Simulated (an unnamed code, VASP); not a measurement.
# CF: VASP beside the unnamed code, part 2 of 2

Wanted: the spread between two codes on one cell, functional and k mesh. The cell is taken from a series of runs on this material, whose earlier steps may have relaxed, scaled, displaced or heated it; both programs get it as it stands.

VASP 6.6.1 and the unnamed code.

So far: The structure; VASP: G0W0 gap, PBEsol.

## Step 3: unnamed code: G0W0 gap, PBEsol

Level of this step: the unnamed code beside VASP: G0W0 on Kohn-Sham DFT, plane waves, PBEsol (unnamed code).

The unnamed code runs on its PAW soft_1 files.

The same cell, functional and mesh now go to the unnamed code, which takes its cutoff from its data sets.

File input.yaml:

```yaml
crystal:
  lattice:
    - [2.5773547289, 0.0, 0.0]
    - [-1.2886773645, 2.2320546698, 0.0]
    - [0.0, 0.0, 53.1]
  atoms:
    - { symbol: C, position: [0.3333333333, 0.6666666667, 0.3942698938] }
    - { symbol: C, position: [0.6666666667, 0.3333333333, 0.3849806353] }
    - { symbol: F, position: [0.3333333333, 0.6666666667, 0.4199420461] }
    - { symbol: F, position: [0.6666666667, 0.3333333333, 0.3593025985] }
    - { symbol: C, position: [0.3333333333, 0.6666666667, 0.5046429822] }
    - { symbol: C, position: [0.6666666667, 0.3333333333, 0.4953570178] }
    - { symbol: F, position: [0.3333333333, 0.6666666667, 0.5303149179] }
    - { symbol: F, position: [0.6666666667, 0.3333333333, 0.4696850821] }
    - { symbol: C, position: [0.3333333333, 0.6666666667, 0.6150193647] }
    - { symbol: C, position: [0.6666666667, 0.3333333333, 0.6057301062] }
    - { symbol: F, position: [0.3333333333, 0.6666666667, 0.6406974015] }
    - { symbol: F, position: [0.6666666667, 0.3333333333, 0.5800579539] }
  periodic: [true, true, false]
kpoints:
  mp_grid: { grid: [6, 6, 1] }
hamiltonian:
  xc: pbesol
  pseudopotentials: { kind: paw, paw: { folder: soft_1 }, xc_functional: pbe }
scf:
  occupations: { method: fixed }
gw:
  n_empty_bands: 102
  ecut_chi: 28
  qp_bands: [v4, c4]
  qp_kpoints: band_edges
  screening: { model: contour_deformation }
```

Run with:

```sh
> dft run input.yaml --threads 8 --pin off --max-ram 17510MiB --backend cpu --events-out ev --progress --plain --runs-dir out
```

Numbers of over 12 decimals in the logs are rounded to 6 here.

Log:

```text
Engine: dft, aarch64-unknown-linux-gnu
Pseudopotentials: kind: paw
Pseudopotential: C, paw, valence charge 4, recommended cutoff 420 eV (normal), soft_1/C.paw
Pseudopotential: F, paw, valence charge 7, recommended cutoff 420 eV (normal), soft_1/F.paw
Functional definition: PBEsol
  exchange = pbesol_x
  correlation = pbesol_c
Crystal: 12 atoms, lattice volume = 305.474 Å³
Basis set: ecut = 420 eV, 6099 PW (Γ)
Bands: 45, of which v1, the nominal top of the filled ones, is band 33 counted from 1 (32 counted from 0)
Symmetry: 12 space group operations
Space group: P-3m1 (ITA 164), of the structure as read, at distance tolerance 6.7e-5 Å
k-points: 7 of 36
Non-local potential: C, projectors of the file, l = 0: 2, l = 1: 2, l = 2: 1
Non-local potential: F, projectors of the file, l = 0: 2, l = 1: 2, l = 2: 1
PAW form: soft (Blöchl's): semilocal exchange-correlation on the pseudo side does not see the compensation charge
PAW frozen core: C, regenerated for the run's functional, and the local potential with it (the file was generated under x = pbe(κ = 0.804, μ = 0.219515), c = pbe(β = 0.066725))
PAW frozen core: F, regenerated for the run's functional, and the local potential with it (the file was generated under x = pbe(κ = 0.804, μ = 0.219515), c = pbe(β = 0.066725))
PAW one-centre angular grid: C, 110 points (default); XC on 64 Gauss nodes
PAW one-centre angular grid: F, 110 points (default); XC on 64 Gauss nodes
Initial density: superposition of atomic densities (neutral atoms: chi_scale 0, normalization atom)
Initial wavefunctions: pseudopotential atomic-orbital guess
Functional: x = pbesol(κ = 0.804, μ = 0.123457), c = pbesol(β = 0.046)
SCF iter   1: F=—  HF=-6279.004869 eV  |F-HF|=—  |Δ(HF+E_count)|=         —  Δρ=7.17e-2  dr2=6.80e0  ethr=3.10e-3  ⟨swp⟩=6.6  Hψ=1670  notcnv=0  defer=62
preconditioner: auto → Resta (q_TF=auto, 2.113 Å⁻¹)  ε∞=1.8  [insulator: Δε(μ)=3.505 eV  Ē_g=19.000 eV  n_scr=34 (ndim 8)  ℏωp=17.3 eV  f_vac=0.670  ε∞_Penn≈1.8  vacuum switching on, ρ_ref=2.6e-2 e/Å³]
SCF iter   2: F=—  HF=-6277.143256 eV  |F-HF|=—  |Δ(HF+E_count)|=    1.86e0  Δρ=3.31e-2  dr2=1.22e0  ethr=3.10e-3  ⟨swp⟩=2.1  Hψ=626  notcnv=0  defer=62
SCF iter   3: F=—  HF=-6276.898647 eV  |F-HF|=—  |Δ(HF+E_count)|=   2.45e-1  Δρ=1.32e-2  dr2=3.70e-1  ethr=1.86e-3  ⟨swp⟩=3.7  Hψ=687  notcnv=0  defer=60
SCF iter   4: F=—  HF=-6276.810687 eV  |F-HF|=—  |Δ(HF+E_count)|=   8.80e-2  Δρ=1.92e-3  dr2=4.42e-3  ethr=5.61e-4  ⟨swp⟩=2.6  Hψ=597  notcnv=0  defer=64
SCF iter   5: F=—  HF=-6276.811655 eV  |F-HF|=—  |Δ(HF+E_count)|=   9.68e-4  Δρ=2.49e-4  dr2=7.02e-5  ethr=6.70e-6  ⟨swp⟩=3.6  Hψ=760  notcnv=0  defer=70
SCF iter   6: F=—  HF=-6276.811702 eV  |F-HF|=—  |Δ(HF+E_count)|=   4.67e-5  Δρ=9.48e-5  dr2=2.36e-5  ethr=1.06e-7  ⟨swp⟩=2.9  Hψ=677  notcnv=0  defer=70
SCF iter   7: F=—  HF=-6276.811704 eV  |F-HF|=—  |Δ(HF+E_count)|=   1.64e-6  Δρ=6.83e-5  dr2=1.59e-5  ethr=3.57e-8  ⟨swp⟩=3.4  Hψ=635  notcnv=0  defer=70
SCF iter   8: F=—  HF=-6276.811701 eV  |F-HF|=—  |Δ(HF+E_count)|=   2.73e-6  Δρ=2.99e-5  dr2=2.26e-6  ethr=2.41e-8  ⟨swp⟩=2.0  Hψ=365  notcnv=0  defer=70
SCF iter   9: F=-6276.811701 eV  HF=-6276.811701 eV  |F-HF|=7.27e-9  |Δ(HF+E_count)|=   2.50e-7  Δρ=4.51e-6  dr2=4.57e-8  ethr=1.52e-10  ⟨swp⟩=19.6  Hψ=2430  notcnv=0
SCF 1 converged in 9 iterations: F = -6276.811701 eV  dr2 = 4.57e-8
  greatest PAW one-centre occupation: 0.933 electrons in one spin orbital (limit 2), on the F atom at site 7 (counted from 0), in its partial waves of l = 0
NSCF: frozen V_eff on 7 k-points
G₀W₀ screening: q 1/7
[... further progress lines ...]
SCF converged after 9 iterations
Free energy (F): -6276.811701 eV
Harris-Foulkes:  -6276.811701 eV  (|F-HF|=7.27e-9)
Internal energy: -6276.811701 eV  (E = F + TS)
E sigma→0 (E₀):  -6276.811701 eV
Fermi energy:    -7.567835 eV
--- Per-component energies (eV) ---
  E_band       = -1149.090062
  E_kinetic    = 1708.162657
  E_local      = -520824.913195  (includes V_loc(G=0)·N_el)
  E_nonlocal   = 662.755417
  E_hartree    = 259356.976497
  E_xc         = -731.827119
  E_vxc        = -929.497054  (∫ρ·V_xc dr)
  E_paw        = -1762.458075  (= ΣΔE_a)
  E_vpaw       = -479.488319  (= ΣTr[D̂ρ^β])
  E_aug_tail   = 0.004150  (compensation charges beyond the density's cutoff)
  E_ewald      = 255314.106708
  E_core_change = 0.381259  (= ΣΔE_core)
  E_smearing   = -0.000000  (= −TS)
  E_closure    = -0.000000  (closes the sum)
  Σ components = -6276.811701   (vs F -6276.811701, Δ=0.00e0)
--- Band table (eV; the first three rows and the last of 7) ---
  k-point 0: bands = [... 29 lower, -7.5720, -7.5720, -7.5678, -7.5678, -4.6646, -4.4739, -4.2568, -0.1874 (-0.2013°?), ... 8 higher]
  k-point 1: bands = [... 29 lower, -9.0444, -8.1383, -8.1270, -8.1183, -3.5521, -3.3910, -3.2050, 0.0105 (0.0105°), ... 8 higher]
  k-point 2: bands = [... 29 lower, -11.0084, -8.8336, -8.8144, -8.7981, -2.5438, -2.4888, -2.4321, 0.6248, ... 8 higher]
  k-point 6: bands = [... 29 lower, -11.3275, -10.7846, -10.7253, -10.6710, 1.3715, 1.3715, 1.4158, 1.4158, ... 8 higher]
  ° read free of the cell's end (the report's vacuum.weakly_bound_levels)
  °? not known for the slab's own: over its row's bound_up_to_ev there, or no deeper under its free states than its continued_xc_part_ev in size
--- G₀W₀: contour deformation, 5 samples at zero and on the imaginary axis and 2 off it, 36 q-points, 102 empty bands' worth ---
  eigenvalues of the whole cell's RPA ε∞ on this k-mesh (on a slab, of 1 + 4πα/V) = 1.1920, 1.7326, 1.7326; static W/v taken at q = 0 is 0.631001
  gw.qp_kpoints: band_edges: 5 of 7 stored k-points solved, in 1 pass; an edge of the gap read off the rows below is read off those points alone
    valence top: of the k-points left out ik 4 came nearest to being solved in a further pass, in band 32 (counted from 1, as in the quasiparticle table): it holds the edge there only if its correction is more favourable than any solved in that band by at least 1.598 eV; those differ by 1.415 eV
    conduction bottom: of the k-points left out ik 4 came nearest to being solved in a further pass, in band 37 (counted from 1, as in the quasiparticle table): it holds the edge there only if its correction is more favourable than any solved in that band by at least 3.831 eV; those differ by 3.150 eV
  `?` marks the rows in doubt; gw_qp.tsv's column doubts and the gw_qp event give each row's grounds
    ik  band        ε_KS         Σx   Σc(E_QP)       V_xc       Z   E_QP_lin       E_QP  E_QP is
     0    30     -7.5720   -25.5974     3.2387   -21.0324  0.8474    -8.9139    -8.8983  root
     0    31     -7.5720   -25.5974     3.2387   -21.0324  0.8474    -8.9139    -8.8983  root
     0    32     -7.5678   -25.6172     3.2668   -21.0489  0.8473    -8.8841    -8.8693  root
     0    33     -7.5678   -25.6172     3.2668   -21.0489  0.8473    -8.8841    -8.8693  root
     0    34     -4.6646   -11.0503    -3.3871   -16.7136  0.8584    -2.3365    -2.3883  root
     0    35     -4.4739   -11.3165    -3.3708   -17.0617  0.8573    -2.0375    -2.0995  root
     0    36     -4.2568   -11.7465    -3.4583   -17.6290  0.8547    -1.7632    -1.8327  root
     0    37     -0.1874    -0.6892    -0.8791    -1.7438  0.9552    -0.0118    -0.0119  root
     1    30     -9.0444   -27.8252     3.9430   -21.8709  0.8372   -11.1051   -11.0557  root
     1    31     -8.1383   -26.8623     3.5948   -21.6266  0.8434    -9.8056    -9.7791  root
     1    32     -8.1270   -26.9007     3.5568   -21.6595  0.8436    -9.8400    -9.8113  root
     1    33     -8.1183   -26.9367     3.5902   -21.6908  0.8435    -9.8011    -9.7740  root
     1    34     -3.5521   -11.4701    -3.4950   -17.3838  0.8544    -1.0618    -1.1334  root
     1    35     -3.3910   -11.6272    -3.4903   -17.6248  0.8534    -0.7968    -0.8838  root
     1    36     -3.2050   -11.9363    -3.5853   -18.0704  0.8512    -0.5579    -0.6563  root
     1    37      0.0105    -9.4111    -3.6356   -15.6592  0.8530     2.7247     2.6230  root ?
     2    30    -11.0084   -29.2968     4.7893   -21.8980  0.8219   -13.7482   -13.6179  root ?
     2    31     -8.8336   -28.4838     4.0444   -22.3611  0.8383   -10.9648   -10.9120  root
     2    32     -8.8144   -28.5397     4.0086   -22.4109  0.8385   -10.9911   -10.9346  root
     2    33     -8.7981   -28.5917     4.0438   -22.4586  0.8385   -10.9409   -10.8875  root
     2    34     -2.5438   -10.3585    -3.6773   -16.5450  0.8522     0.0503    -0.0345  root
     2    35     -2.4888   -10.3783    -3.6574   -16.5882  0.8520     0.1578     0.0636  root
     2    36     -2.4321   -10.4139    -3.7021   -16.6523  0.8514     0.1958     0.1041  root
     2    37      0.6248   -11.3591    -4.1940   -18.2277  0.8411     3.4233     3.2994  root ?
     3    30    -11.2662   -32.5282     5.3295   -24.0081  0.8161   -14.5800   -14.4568  root ?
     3    31     -9.0865   -28.9748     4.2003   -22.5580  0.8365   -11.3674   -11.3030  root
     3    32     -9.0640   -29.0358     4.1647   -22.6140  0.8367   -11.3898   -11.3211  root
     3    33     -9.0447   -29.0927     4.1996   -22.6676  0.8367   -11.3349   -11.2701  root
     3    34     -2.2454    -8.8775    -3.7663   -15.1018  0.8535     0.2914     0.2126  root
     3    35     -2.2254    -8.8846    -3.7361   -15.1140  0.8536     0.3532     0.2680  root
     3    36     -2.2075    -8.8978    -3.7671   -15.1326  0.8533     0.3412     0.2602  root
     3    37      1.1960   -10.9724    -4.3997   -18.1728  0.8379     4.1690     3.9967  root ?
     6    30    -11.3275   -30.6561     5.0318   -22.8504  0.8205   -14.2799   -14.1012  root ?
     6    31    -10.7846   -29.4548     4.8129   -21.9580  0.8233   -13.6195   -13.4685  root ?
     6    32    -10.7253   -29.6072     4.7845   -22.1064  0.8237   -13.6015   -13.4415  root ?
     6    33    -10.6710   -29.7513     4.8135   -22.2490  0.8241   -13.5058   -13.3598  root ?
     6    34      1.3715   -11.7961    -4.6311   -19.6962  0.8290     4.7361     4.6404  root
     6    35      1.3715   -11.7961    -4.6311   -19.6962  0.8290     4.7361     4.6404  root
     6    36      1.4158   -11.9089    -4.5997   -19.8340  0.8286     4.8343     4.7412  root
     6    37      1.4158   -11.9089    -4.5997   -19.8340  0.8286     4.8343     4.7412  root
```

Wall time 21 s (8 threads of Arm Neoverse V1, shared host); peak memory 1.1 GiB.

## Step 4: Differences

Known differences besides the potentials themselves: fixed occupations in the unnamed code, narrow Gaussian smearing in VASP; the unnamed code cuts the interaction across the vacuum, VASP repeats the sheet without a dipole correction; the cutoff is 420 eV in the unnamed code and 520 eV in VASP; the unnamed code makes its cores anew for this functional, VASP keeps those of its PBE data sets; VASP leaves aspherical gradient terms in its spheres out (LASPH is not set), the unnamed code keeps them; the unnamed code integrates over frequency by contour deformation, VASP on a grid of NOMEGA points; the unnamed code's G0W0 levels solve the quasiparticle equation, VASP's are linearised. Total energies have different zeros and are not compared.

Both answers:

| quantity | unnamed code | VASP | difference |
| --- | --- | --- | --- |
| G0W0 gap on the mesh (eV) | 6.48 | 6.91 | -0.43 |
| Kohn-Sham gap under it (eV) | 2.90 | 2.85 | +0.05 |

Where the cell holds vacuum, a pressure given here is an average over it and none of the material.

## Step 5: Outcome

```
difference in G0W0 gap on the mesh (G0W0 gap, PBEsol) : -0.43 eV
```

What this shows: The difference in G0W0 gap on the mesh is -0.43 eV (G0W0 gap, PBEsol). What causes the difference of the G0W0 gap, PBEsol pair stays open here. How closely two codes agree says nothing of how well the functional describes the real material.

[Lines on the potential files, build, host, timing and source positions are cut from VASP's logs without a mark.]

[Logs are printed without paths, hosts, clocks, repeated set-up lines and the standing remarks that a program may print on its own settings, such as how far it seeks lower states.]

[Hosts, paths, dates, database ids (printed as entryN), source tags and the programs' standing remarks are cut or masked in the printed files.]

[VASP runs that did not converge can be left out without a line of their own.]
